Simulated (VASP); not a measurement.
# The (0 1 0) face of Cs2HgSe2 in VASP

Aim: model the (0 1 0) face of Cs2HgSe2 by a slab and find how far its highest filled level lies below the vacuum. The start is a cell from a database of measured crystal structures.

Calculated with VASP 6.6.1; r2SCAN with rVV10; plane waves and PAW (Hg, Cs_sv, Se), in the first sound run; inputs show where later runs differ.

### Step 1. The structure

The structure is orthorhombic, space group Pbam (No. 55). The conventional cell has a = 8.185 Å, b = 10.330 Å, c = 4.711 Å, α = 90.00°, β = 90.00°, γ = 90.00°. Nearest to Hg lie 2 Se at 2.41 Å. Nearest to Cs lie 6 Se at 3.66 to 3.72 Å and 1 Cs at 3.87 Å. Se has 1 Hg at 2.41 Å and 6 Cs at 3.66 to 3.72 Å nearest. Farther neighbours and most contacts between anions are not listed.

Coordinates:

```
Hg Cs Se
1.0
     8.18490    0.00000    0.00000
     0.00000   10.33020    0.00000
     0.00000    0.00000    4.71120
Hg Cs Se
2 4 4
Direct
  0.00000 0.00000 0.00000
  0.50000 0.50000 0.00000
  0.10778 0.33311 0.50000
  0.89222 0.66689 0.50000
  0.60778 0.16689 0.50000
  0.39222 0.83311 0.50000
  0.26975 0.09445 0.00000
  0.73025 0.90555 0.00000
  0.76975 0.40555 0.00000
  0.23025 0.59445 0.00000
```

### Step 2. The bulk reference

The surface energy counts from the bulk crystal, run with the slab's cutoff and functional on a dense mesh.

File INCAR:

```
SYSTEM = Cs2HgSe2
PREC = Normal
ENCUT = 300
EDIFF = 1E-05
NELM = 120
ISMEAR = 0
SIGMA = 0.05
LREAL = Auto
ALGO = Normal
METAGGA = R2SCAN
LUSE_VDW = .TRUE.
IVDW_NL = 2
BPARAM = 11.95
CPARAM = 0.0093
LASPH = .TRUE.
NBANDS = 52
LORBIT = 11
LWAVE = .FALSE.
LCHARG = .FALSE.
KPAR = 4
```

File POSCAR:

```
Cs2HgSe2
1.0
    8.1849000000      0.0000000000      0.0000000000
    0.0000000000     10.3302000000      0.0000000000
    0.0000000000      0.0000000000      4.7112000000
Hg Cs Se
2 4 4
Direct
    0.0000000000      0.0000000000      0.0000000000
    0.5000000000      0.5000000000      0.0000000000
    0.1077800000      0.3331100000      0.5000000000
    0.8922200000      0.6668900000      0.5000000000
    0.6077800000      0.1668900000      0.5000000000
    0.3922200000      0.8331100000      0.5000000000
    0.2697500000      0.0944500000      0.0000000000
    0.7302500000      0.9055500000      0.0000000000
    0.7697500000      0.4055500000      0.0000000000
    0.2302500000      0.5944500000      0.0000000000
```

File KPOINTS:

```
Automatic mesh
0
Gamma
4 4 7
0 0 0
```

The projector-augmented-wave data sets are Hg, Cs_sv and Se (PBE family, release 64).

Run with:

```bash
mpirun -np 4 vasp_std
```

The program printed:

```text
[banner, memory and clock lines left out]
running    4 mpi-ranks, on    1 nodes
 distrk:  each k-point on    1 cores,    4 groups
 distr:  one band on    1 cores,    1 groups

 POSCAR found type information on POSCAR HgCsSe
 POSCAR found :  3 types and      10 ions
|                                                                             |
|               ----> ADVICE to this user running VASP <----                  |
|                                                                             |
|     You have switched on vdW-DFT.                                           |
|     This routine was written and supplied by Jiri Klimes. We recommend      |
|     that you carefully read and cite the following publications:            |
|       J. Klimes, D.R. Bowler, A. Michelides                                 |
|          J. Phys.: Cond Matt. 22 022201 (2010)                              |
|       J. Klimes, D.R. Bowler, A. Michelides                                 |
|          Phys. Rev. B. 83, 195131 (2011)                                    |
|     and references therein.                                                 |
|                                                                             |

|                                                                             |
|               ----> ADVICE to this user running VASP <----                  |
|                                                                             |
|     You enforced a specific xc type in the INCAR file but a different       |
|     [... a line on the potential file left out ...]
|     I HOPE YOU KNOW WHAT YOU ARE DOING!                                     |
|                                                                             |

 LDA part: xc-table for (None), standard interpolation
 POSCAR, INCAR and KPOINTS ok, starting setup
 FFT: planning ... GRIDC
 FFT: planning ... GRID_SOFT
 FFT: planning ... GRID
 WAVECAR not read
 entering main loop
       N       E                     dE             d eps       ncg     rms          rms(c)
Total rVV10 correction in eV:      2.8113520   109.1867999
Total rVV10 correction in eV:      2.8113520   109.1867999
Total rVV10 correction in eV:      2.8113520   109.1867999
Total rVV10 correction in eV:      2.8113520   109.1867999
DAV:   1     0.224357836018E+03    0.22436E+03   -0.26627E+04  3744   0.901E+02
DAV:   2    -0.245047067059E+03   -0.46940E+03   -0.45544E+03  4636   0.231E+02
DAV:   3    -0.286350651624E+03   -0.41304E+02   -0.41153E+02  4376   0.732E+01
DAV:   4    -0.286927152859E+03   -0.57650E+00   -0.57548E+00  4392   0.943E+00
DAV:   5    -0.286935461510E+03   -0.83087E-02   -0.83038E-02  4388   0.104E+00    0.122E+01
Total rVV10 correction in eV:      2.8526022   109.1867989
Total rVV10 correction in eV:      2.8526022   109.1867989
Total rVV10 correction in eV:      2.8526022   109.1867989
Total rVV10 correction in eV:      2.8526022   109.1867989
DAV:   6    -0.263605246457E+03    0.23330E+02   -0.15013E+01  4100   0.238E+01    0.125E+01
Total rVV10 correction in eV:      2.8801052   109.1867993
Total rVV10 correction in eV:      2.8801052   109.1867993
Total rVV10 correction in eV:      2.8801052   109.1867993
Total rVV10 correction in eV:      2.8801052   109.1867993
DAV:   7    -0.263453342151E+03    0.15190E+00   -0.22056E+00  4192   0.561E+00    0.790E+00
Total rVV10 correction in eV:      2.9241109   109.1867994
Total rVV10 correction in eV:      2.9241109   109.1867994
Total rVV10 correction in eV:      2.9241109   109.1867994
Total rVV10 correction in eV:      2.9241109   109.1867994
DAV:   8    -0.263356942019E+03    0.96400E-01   -0.50430E-01  4532   0.308E+00    0.146E+00
Total rVV10 correction in eV:      2.9434102   109.1867995
Total rVV10 correction in eV:      2.9434102   109.1867995
Total rVV10 correction in eV:      2.9434102   109.1867995
Total rVV10 correction in eV:      2.9434102   109.1867995
DAV:   9    -0.263365615645E+03   -0.86736E-02   -0.83530E-02  4312   0.115E+00    0.456E-01
Total rVV10 correction in eV:      2.9465370   109.1867995
Total rVV10 correction in eV:      2.9465370   109.1867995
Total rVV10 correction in eV:      2.9465370   109.1867995
Total rVV10 correction in eV:      2.9465370   109.1867995
DAV:  10    -0.263367945571E+03   -0.23299E-02   -0.11362E-02  4152   0.479E-01    0.202E-01
Total rVV10 correction in eV:      2.9482281   109.1867995
Total rVV10 correction in eV:      2.9482281   109.1867995
Total rVV10 correction in eV:      2.9482281   109.1867995
Total rVV10 correction in eV:      2.9482281   109.1867995
DAV:  11    -0.263368550704E+03   -0.60513E-03   -0.14994E-03  4416   0.172E-01    0.107E-01
Total rVV10 correction in eV:      2.9517906   109.1867995
Total rVV10 correction in eV:      2.9517906   109.1867995
Total rVV10 correction in eV:      2.9517906   109.1867995
Total rVV10 correction in eV:      2.9517906   109.1867995
DAV:  12    -0.263369050083E+03   -0.49938E-03   -0.71389E-04  4000   0.125E-01    0.368E-02
Total rVV10 correction in eV:      2.9520426   109.1867995
Total rVV10 correction in eV:      2.9520426   109.1867995
Total rVV10 correction in eV:      2.9520426   109.1867995
Total rVV10 correction in eV:      2.9520426   109.1867995
DAV:  13    -0.263369062300E+03   -0.12217E-04   -0.38390E-05  3728   0.292E-02    0.126E-02
Total rVV10 correction in eV:      2.9521663   109.1867995
Total rVV10 correction in eV:      2.9521663   109.1867995
Total rVV10 correction in eV:      2.9521663   109.1867995
Total rVV10 correction in eV:      2.9521663   109.1867995
DAV:  14    -0.263369054985E+03    0.73155E-05   -0.49843E-06  2560   0.103E-02
Total rVV10 correction in eV:      2.9522844   109.1867995
Total rVV10 correction in eV:      2.9522844   109.1867995
Total rVV10 correction in eV:      2.9522844   109.1867995
Total rVV10 correction in eV:      2.9522844   109.1867995
Total rVV10 correction in eV:      2.9522368   109.1867995
Total rVV10 correction in eV:      2.9522368   109.1867995
Total rVV10 correction in eV:      2.9522368   109.1867995
Total rVV10 correction in eV:      2.9522368   109.1867995
   1 F= -.26336905E+03 E0= -.26336905E+03  d E =-.241000E-13
```

Run time: 76 s. Hardware: 4 MPI ranks of Intel Xeon 6975P-C (Granite Rapids), shared host; peak memory 1.8 GiB; 5 min of CPU time.

The logs omit lines about the potential files and the build; timing stands in the text.

OUTCAR, selected parts (step 2):

```text
ion  position               nearest neighbor table
   1  0.000  0.000  0.000-   7 2.41   8 2.41
   2  0.500  0.500  0.000-   9 2.41  10 2.41
   3  0.108  0.333  0.500-
   4  0.892  0.667  0.500-
   5  0.608  0.167  0.500-
   6  0.392  0.833  0.500-
   7  0.270  0.094  0.000-   1 2.41
   8  0.730  0.906  0.000-   1 2.41
   9  0.770  0.406  0.000-   2 2.41
  10  0.230  0.594  0.000-   2 2.41

  LATTYP: Found a simple orthorhombic cell.
 ALAT       =     4.7112000000
 B/A-ratio  =     1.7373280693
 C/A-ratio  =     2.1926897606

 Subroutine GETGRP returns: Found  8 space group operations
 (whereof  4 operations were pure point group operations)

The static configuration has the point symmetry C_2h.
 The point group associated with its full space group is D_2h.

 Found     36 irreducible k-points:

   k-points           NKPTS =     36   k-points in BZ     NKDIM =     36   number of bands    NBANDS=     52

   dimension x,y,z NGX =    36 NGY =   48 NGZ =   20
   dimension x,y,z NGXF=    72 NGYF=   96 NGZF=   40

   ENCUT  =  300.0 eV  22.05 Ry    4.70 a.u.  11.56 14.59  6.65*2*pi/ulx,y,z

   NELECT =      84.0000    total number of electrons

 k-points in reciprocal lattice and weights: Automatic mesh
   0.00000000  0.00000000  0.00000000       0.009
   0.25000000  0.00000000  0.00000000       0.018
   0.50000000  0.00000000  0.00000000       0.009
   0.00000000  0.25000000  0.00000000       0.018
   0.25000000  0.25000000  0.00000000       0.036
   0.50000000  0.25000000  0.00000000       0.018
   0.00000000  0.50000000  0.00000000       0.009
   0.25000000  0.50000000  0.00000000       0.018
   0.50000000  0.50000000  0.00000000       0.009
[...]
0.25000000  0.50000000  0.42857143       0.036
   0.50000000  0.50000000  0.42857143       0.018

 average (electrostatic) potential at core
       1 -47.9836       2 -47.9836       3 -55.5349       4 -55.5349       5 -55.5349
       6 -55.5349       7 -60.4816       8 -60.4816       9 -60.4816      10 -60.4816

 E-fermi :   0.5989

 k-point     1 :       0.0000    0.0000    0.0000
  band No.  band energies     occupation
    ...
     38      -0.1006      2.00000
     39      -0.0109      2.00000
     40       0.1545      2.00000
     41       0.2889      2.00000
     42       0.3230      2.00000
     43       2.6385      0.00000
     44       3.4284      0.00000
     45       3.7456      0.00000
     46       4.2986      0.00000
     47       4.3653      0.00000
    ...

 k-point     2 :       0.2500    0.0000    0.0000
  band No.  band energies     occupation
    ...
     38      -0.1101      2.00000
     39       0.1193      2.00000
     40       0.2083      2.00000
     41       0.3134      2.00000
     42       0.3493      2.00000
     43       3.0156      0.00000
     44       3.2187      0.00000
     45       3.7281      0.00000
     46       4.1563      0.00000
     47       4.5515      0.00000
    ...

 k-point     3 :       0.5000    0.0000    0.0000
  band No.  band energies     occupation
    ...
     38      -0.2650      2.00000
     39       0.2494      2.00000
     40       0.2494      2.00000
     41       0.3513      2.00000
     42       0.3513      2.00000
     43       3.1599      0.00000
     44       3.1599      0.00000
     45       3.9877      0.00000
     46       3.9877      0.00000
     47       4.9563      0.00000
    ...

  Total        2.2908453      0.4178652      0.0963614      0.0000000      0.0000000      0.0000000
  in kB        9.2140954      1.6807116      0.3875788      0.0000000      0.0000000      0.0000000
  external PRESSURE =       3.7607952 kB  Pullay stress =       0.0000000 kB

  energy-cutoff  :      300.00
  volume of cell :      398.34
      direct lattice vectors                 reciprocal lattice vectors
     8.184900000  0.000000000  0.000000000     0.122176203  0.000000000  0.000000000
     0.000000000 10.330200000  0.000000000     0.000000000  0.096803547  0.000000000
     0.000000000  0.000000000  4.711200000     0.000000000  0.000000000  0.212260146

 POSITION                                       TOTAL-FORCE (eV/Angst)
 -----------------------------------------------------------------------------------
      0.00000      0.00000      0.00000         0.000000     -0.000000      0.000000
      4.09245      5.16510      0.00000         0.000000     -0.000000      0.000000
      0.88217      3.44109      2.35560        -0.007236      0.000134     -0.000000
      7.30273      6.88911      2.35560         0.007236     -0.000134      0.000000
      4.97462      1.72401      2.35560        -0.007236     -0.000134     -0.000000
      3.21028      8.60619      2.35560         0.007236      0.000134      0.000000
      2.20788      0.97569      0.00000         0.281555      0.114001      0.000000
      5.97702      9.35451      0.00000        -0.281555     -0.114001     -0.000000
      6.30033      4.18941      0.00000         0.281555     -0.114001      0.000000
      1.88457      6.14079      0.00000        -0.281555      0.114001     -0.000000
 -----------------------------------------------------------------------------------
    total drift:                                0.000000     -0.000000      0.000000

  FREE ENERGIE OF THE ION-ELECTRON SYSTEM (eV)
  ---------------------------------------------------
  free  energy   TOTEN  =      -263.3690549846 eV

  energy  without entropy=     -263.3690549846  energy(sigma->0) =     -263.36905498

 total charge
# of ion       s       p       d       tot
------------------------------------------
    1        0.858   0.395   9.289  10.542
    2        0.858   0.395   9.289  10.542
    3        1.867   4.714   0.036   6.617
    4        1.867   4.714   0.036   6.617
    5        1.867   4.714   0.036   6.617
    6        1.867   4.714   0.036   6.617
    7        1.446   2.409   0.018   3.873
    8        1.446   2.409   0.018   3.873
    9        1.446   2.409   0.018   3.873
   10        1.446   2.409   0.018   3.873
--------------------------------------------------
tot         14.969  29.279  18.796  63.044

[... 3 further parts left out ...]
```

The gap is read on the k-mesh alone, so it is an upper bound where the band edges lie off the mesh. The PAW data sets were made with PBE, which is usual practice but a small mismatch for other functionals.

Numbers from this step:

```yaml
electronic_cycles: 14
electrons: 84
free_energy_toten: -263.3691 eV
fermi_energy: 0.5989 eV
labelled_metallic_from_the_levels_on_this_mesh: no
gap_on_the_k_mesh: 2.287 eV
least_direct_gap_on_the_k_mesh: 2.316 eV
```

Force by atom:

```
atom  x (eV/Å)  y (eV/Å)  z (eV/Å)   size
 Hg1     0.000     0.000     0.000  0.000
 Hg2     0.000     0.000     0.000  0.000
 Cs3    -0.007     0.000     0.000  0.007
 Cs4     0.007     0.000     0.000  0.007
 Cs5    -0.007     0.000     0.000  0.007
 Cs6     0.007     0.000     0.000  0.007
 Se7     0.282     0.114     0.000  0.304
 Se8    -0.282    -0.114     0.000  0.304
 Se9     0.282    -0.114     0.000  0.304
Se10    -0.282     0.114     0.000  0.304
```

The bulk cell was not relaxed and keeps forces of up to 0.30 eV/Å. A relaxed slab gains this strain too, so surface energies counted from it come out too low.

Energy at zero smearing: -263.36905 eV.

(Part 1 of 5 ends here.)

[Lines on the potential files, build, host, timing and source positions are cut from VASP's logs without a mark.]

[Logs are printed without paths, hosts, clocks, repeated set-up lines and the standing remarks that a program may print on its own settings, such as how far it seeks lower states.]

[Hosts, paths, dates, database ids (printed as entryN), source tags and the programs' standing remarks are cut or masked in the printed files.]

[In band tables of VASP the shares of atoms and orbitals are scaled to a sum of 1 inside the atoms' spheres.]

[Runs that stopped without an error message from VASP are left out.]
